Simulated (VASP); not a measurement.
OSZICAR of a VASP run on CaF$_{2}$ (fluorite):

**OSZICAR**
```
       N       E                     dE             d eps       ncg     rms          rms(c)
DAV:   1     0.236662385692E+03    0.23666E+03   -0.14307E+04   928   0.155E+03
DAV:   2    -0.522945699884E+01   -0.24189E+03   -0.23768E+03  1192   0.402E+02
DAV:   3    -0.150339031646E+02   -0.98044E+01   -0.97713E+01  1096   0.921E+01
DAV:   4    -0.153964716172E+02   -0.36257E+00   -0.36196E+00  1552   0.135E+01
DAV:   5    -0.153992428071E+02   -0.27712E-02   -0.27710E-02  1072   0.125E+00    0.803E+00
DAV:   6    -0.138561867603E+02    0.15431E+01   -0.85449E+00   928   0.202E+01    0.292E+00
DAV:   7    -0.138439136072E+02    0.12273E-01   -0.24771E-01  1208   0.468E+00    0.154E+00
DAV:   8    -0.138370266360E+02    0.68870E-02   -0.35136E-02  1136   0.229E+00    0.197E-01
DAV:   9    -0.138370661061E+02   -0.39470E-04   -0.57211E-03  1400   0.634E-01    0.954E-02
DAV:  10    -0.138372155964E+02   -0.14949E-03   -0.42475E-04  1272   0.198E-01    0.579E-02
DAV:  11    -0.138371950738E+02    0.20523E-04   -0.26274E-04  1200   0.151E-01    0.100E-02
DAV:  12    -0.138371950096E+02    0.64194E-07   -0.13791E-05  1232   0.361E-02    0.205E-03
DAV:  13    -0.138371952779E+02   -0.26821E-06   -0.11520E-06   968   0.937E-03
   1 F= -.13837195E+02 E0= -.13835639E+02  d E =-.311282E-02
```

Task: Which electronic solver shows in the log?

Result: It is blocked Davidson (ALGO = Normal, or the opening steps of other solvers). The INCAR had ALGO = Normal.

Task: Can the final energy be trusted as converged?

Result: Self-consistency was reached. It stopped with EDIFF = 1E-6, NELM = 100 (PBE GGA, plane waves, VASP's PBE PAW potentials (set 64)). The cell is charged, with a uniform compensating background.

The compound is CaF2 in the fluorite structure. The cell was not relaxed at this level. The run is one of a series of settings (NELECT = 24.5 against the base run), some of them coarse on purpose.
